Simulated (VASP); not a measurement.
Output of a VASP run:

File OUTCAR:
```
 ion  position               nearest neighbor table
   1  0.000  0.000  0.000-   2 2.57   3 2.57   3 2.57   2 2.57   3 2.57   2 2.57
   2  0.333  0.667  0.206-   1 2.57   1 2.57   1 2.57
   3  0.667  0.333  0.794-   1 2.57   1 2.57   1 2.57
  LATTYP: Found a hexagonal cell.
 ALAT       =     3.6845969295
 C/A-ratio  =     1.9094356279
 Subroutine PRICEL returns:
 Original cell was already a primitive cell.
 Subroutine GETGRP returns: Found 12 space group operations
The static configuration has the point symmetry D_3d.
The dynamic configuration has the point symmetry D_3d.
 Subroutine INISYM returns: Found 12 space group operations
 Subroutine IBZKPT returns following result:
 Found     35 irreducible k-points:

 Following reciprocal coordinates:
            Coordinates               Weight
  0.000000  0.000000  0.000000      1.000000
  0.125000 -0.000000  0.000000      6.000000
  0.250000 -0.000000  0.000000      6.000000
  0.375000  0.000000  0.000000      6.000000
  0.500000 -0.000000  0.000000      3.000000
  0.125000  0.125000  0.000000      6.000000
  0.250000  0.125000  0.000000     12.000000
  0.375000  0.125000  0.000000     12.000000
  0.250000  0.250000  0.000000      6.000000
  0.375000  0.250000  0.000000      6.000000
  0.000000  0.000000  0.250000      2.000000
  0.125000 -0.000000  0.250000      6.000000
 -0.000000  0.125000  0.250000      6.000000
  0.250000 -0.000000  0.250000      6.000000
 -0.000000  0.250000  0.250000      6.000000
  0.375000  0.000000  0.250000      6.000000
  0.000000  0.375000  0.250000      6.000000
  0.500000 -0.000000  0.250000      6.000000
  0.125000  0.125000  0.250000     12.000000
  0.250000  0.125000  0.250000     12.000000
 -0.125000  0.375000  0.250000     12.000000
  0.375000  0.125000  0.250000     12.000000
 -0.125000  0.500000  0.250000     12.000000
  0.250000  0.250000  0.250000     12.000000
  0.375000  0.250000  0.250000     12.000000
  0.000000  0.000000  0.500000      1.000000
  0.125000 -0.000000  0.500000      6.000000
  0.250000 -0.000000  0.500000      6.000000
  0.375000  0.000000  0.500000      6.000000
  0.500000 -0.000000  0.500000      3.000000
  0.125000  0.125000  0.500000      6.000000
  0.250000  0.125000  0.500000     12.000000
  0.375000  0.125000  0.500000     12.000000
  0.250000  0.250000  0.500000      6.000000
  0.375000  0.250000  0.500000      6.000000
   k-points           NKPTS =     35   k-points in BZ     NKDIM =     35   number of bands    NBANDS=     16
   number of dos      NEDOS =    601   number of ions     NIONS =      3
   total plane-waves  NPLWV =  42336
   dimension x,y,z NGX =    28 NGY =   28 NGZ =   54
   dimension x,y,z NGXF=    56 NGYF=   56 NGZF=  108
   ions per type =               1   2
   PREC   = accura    normal or accurate (medium, high low for compatibility)
   ISTART =      0    job   : 0-new  1-cont  2-samecut
   ICHARG =      2    charge: 1-file 2-atom 10-const
   ISPIN  =      1    spin polarized calculation?
   LNONCOLLINEAR =      F non collinear calculations
   LSORBIT =      F    spin-orbit coupling
   INIWAV =      1    electr: 0-lowe 1-rand  2-diag
   ENCUT  =  520.0 eV  38.22 Ry    6.18 a.u.   6.85  6.85 13.08*2*pi/ulx,y,z
   NELM   =    100;   NELMIN=  2; NELMDL= -5     # of ELM steps
   EDIFF  = 0.1E-06   stopping-criterion for ELM
   LREAL  =      F    real-space projection
   NLSPLINE    = F    spline interpolate recip. space projectors
   LMAXMIX     =    4 max onsite mixed and CHGCAR
   VOSKOWN=      0    Vosko Wilk Nusair interpolation
   EDIFFG = 0.1E-05   stopping-criterion for IOM
   NSW    =      0    number of steps for IOM
   NBLOCK =      1;   KBLOCK =      1    inner block; outer block
   IBRION =     -1    ionic relax: 0-MD 1-quasi-New 2-CG
   NFREE  =      0    steps in history (QN), initial steepest desc. (CG)
   ISIF   =      2    stress and relaxation
   ISYM   =      2    0-nonsym 1-usesym 2-fastsym
...
```

OSZICAR:
```
       N       E                     dE             d eps       ncg     rms          rms(c)
DAV:   1     0.223706065346E+03    0.22371E+03   -0.13889E+04  1120   0.193E+03
DAV:   2     0.225493261561E+02   -0.20116E+03   -0.19883E+03  1480   0.336E+02
DAV:   3     0.773737511725E+01   -0.14812E+02   -0.14778E+02  1696   0.110E+02
DAV:   4     0.722885685909E+01   -0.50852E+00   -0.50842E+00  1888   0.161E+01
DAV:   5     0.722601471831E+01   -0.28421E-02   -0.28421E-02  1688   0.114E+00    0.326E+01
DAV:   6    -0.430981737025E+02   -0.50324E+02   -0.17247E+02  1120   0.158E+02    0.698E+00
DAV:   7    -0.403700176093E+02    0.27282E+01   -0.93124E+00  1416   0.346E+01    0.562E+00
DAV:   8    -0.399490615014E+02    0.42096E+00   -0.73386E-01  1336   0.934E+00    0.385E+00
DAV:   9    -0.405149628017E+02   -0.56590E+00   -0.85012E-01  1416   0.983E+00    0.156E+00
DAV:  10    -0.405135724541E+02    0.13903E-02   -0.70333E-02  1640   0.226E+00    0.800E-01
DAV:  11    -0.405131536296E+02    0.41882E-03   -0.27930E-02  1440   0.163E+00    0.353E-01
DAV:  12    -0.405397952373E+02   -0.26642E-01   -0.16051E-02  1496   0.127E+00    0.227E-01
DAV:  13    -0.405384391360E+02    0.13561E-02   -0.66782E-04  1504   0.246E-01    0.164E-01
DAV:  14    -0.405396850557E+02   -0.12459E-02   -0.23259E-03  1600   0.393E-01    0.817E-02
DAV:  15    -0.405399877441E+02   -0.30269E-03   -0.31952E-04  1440   0.164E-01    0.346E-02
DAV:  16    -0.405400095926E+02   -0.21849E-04   -0.45963E-05  1848   0.461E-02    0.301E-02
DAV:  17    -0.405400107982E+02   -0.12056E-05   -0.17466E-05  1304   0.423E-02    0.115E-02
DAV:  18    -0.405400183829E+02   -0.75847E-05   -0.13788E-05  1368   0.344E-02    0.970E-03
DAV:  19    -0.405400194705E+02   -0.10876E-05   -0.26675E-06  1240   0.171E-02    0.534E-03
DAV:  20    -0.405400209193E+02   -0.14488E-05   -0.80139E-07  1544   0.814E-03    0.107E-03
DAV:  21    -0.405400213399E+02   -0.42057E-06   -0.38025E-07  1384   0.558E-03    0.125E-03
DAV:  22    -0.405400214879E+02   -0.14804E-06   -0.42688E-08   784   0.230E-03    0.116E-03
DAV:  23    -0.405400213084E+02    0.17950E-06   -0.44866E-08   712   0.175E-03    0.275E-04
DAV:  24    -0.405400214010E+02   -0.92621E-07   -0.99557E-09   688   0.102E-03
   1 F= -.40540021E+02 E0= -.40540021E+02  d E =0.000000E+00
       N       E                     dE             ncg
       N       E                     dE             ncg
```

File OUTCAR:
```
------------------------ aborting loop because EDIFF is reached ----------------------------------------
  FORCE on cell =-STRESS in cart. coord.  units (eV):
  Direction    XX          YY          ZZ          XY          YZ          ZX
  --------------------------------------------------------------------------------------
  Total       -0.0704224     -0.0704224      0.0699409      0.0000000      0.0000000      0.0000000
  in kB       -1.3640037     -1.3640037      1.3546791      0.0000000      0.0000000      0.0000000
  external PRESSURE =      -0.4577761 kB  Pullay stress =       0.0000000 kB
  volume of cell :       82.72
      direct lattice vectors                 reciprocal lattice vectors
     1.842298455 -3.190954549  0.000000000     0.271400108 -0.156692924  0.000000000
     1.842298455  3.190954549  0.000000000     0.271400108  0.156692924  0.000000000
     0.000000000  0.000000000  7.035500651     0.000000000  0.000000000  0.142136296
 POSITION                                       TOTAL-FORCE (eV/Angst)
 -----------------------------------------------------------------------------------
      0.00000      0.00000      0.00000        -0.000000     -0.000000      0.000000
      1.84230      1.06365      1.45026         0.000000      0.000000     -0.004633
      1.84230     -1.06365      5.58524         0.000000      0.000000      0.004633
 -----------------------------------------------------------------------------------
    total drift:                               -0.000000     -0.000000      0.000000
  FREE ENERGIE OF THE ION-ELECTRON SYSTEM (eV)
  ---------------------------------------------------
  free  energy   TOTEN  =       -40.5400214010 eV

  energy  without entropy=      -40.5400214010  energy(sigma->0) =      -40.54002140

 total charge

# of ion       s       p       d       tot
------------------------------------------
    1        2.164   6.016   1.384   9.564
    2        1.333   2.425   0.000   3.757
    3        1.333   2.425   0.000   3.757
--------------------------------------------------
tot          4.829  10.865   1.384  17.079

 Electric field gradients after diagonalization (V/A^2)
 (convention: |V_zz| > |V_xx| > |V_yy|)
----------------------------------------------------------------------
 ion       V_xx      V_yy      V_zz     asymmetry (V_yy - V_xx)/ V_zz
----------------------------------------------------------------------
   1       4.601     4.601    -9.201       0.000
   2       1.702     1.701    -3.403       0.000
   3       1.702     1.701    -3.403       0.000
```
(Selected blocks of OUTCAR.)

POSCAR:
```
ZrS2
1
    1.8422984550    -3.1909545493     0.0000000000
    1.8422984550     3.1909545493    -0.0000000000
    0.0000000000    -0.0000000000     7.0355006515
Zr S
1 2
Direct
  0.0000000000   0.0000000000   1.0000000000
  0.3333330000   0.6666670000   0.2061344770
  0.6666670000   0.3333330000   0.7938655230
```

Reconstruct the remaining input files.

Several could match; the one computed here: the input of the run itself, TPSS meta-GGA, plane waves, VASP's PBE PAW potentials (set 64).

### KPOINTS
```
Automatic mesh
0
Gamma
8 8 4
0 0 0
```

**INCAR**
```
SYSTEM = ZrS2
PREC = Accurate
ENCUT = 520
EDIFF = 1E-7
NELM = 100
ALGO = Normal
LREAL = .FALSE.
LASPH = .TRUE.
ISMEAR = -5
METAGGA = TPSS
LMIXTAU = .TRUE.
LMAXMIX = 4
LWAVE = .FALSE.
LCHARG = .FALSE.
LORBIT = 11
NEDOS = 601
ISIF = 2
LEFG = .TRUE.
```

File KPOINTS_OPT:
```
k-points along high-symmetry lines
6
Line-mode
Reciprocal
  0.000000   0.000000   0.000000 ! GAMMA
  0.500000  -0.000000   0.000000 ! M

  0.500000  -0.000000   0.000000 ! M
  0.333333   0.333333   0.000000 ! K

  0.333333   0.333333   0.000000 ! K
  0.000000   0.000000   0.000000 ! GAMMA

  0.000000   0.000000   0.000000 ! GAMMA
  0.000000   0.000000   0.500000 ! A

  0.000000   0.000000   0.500000 ! A
  0.500000  -0.000000   0.500000 ! L

  0.500000  -0.000000   0.500000 ! L
  0.333333   0.333333   0.500000 ! H

  0.333333   0.333333   0.500000 ! H
  0.000000   0.000000   0.500000 ! A

  0.500000  -0.000000   0.500000 ! L
  0.500000  -0.000000   0.000000 ! M

  0.333333   0.333333   0.500000 ! H
  0.333333   0.333333   0.000000 ! K
```

POTCAR, in this order: Zr_sv S (PBE.64 set). Program: vasp_std.

Without a dispersion term in the relaxation, distances and binding between the weakly bound layers, chains or molecules are unreliable, and so is what depends on them.

The compound is ZrS2 in the 1T layered structure. It was relaxed first, which changed the volume by +23 %.
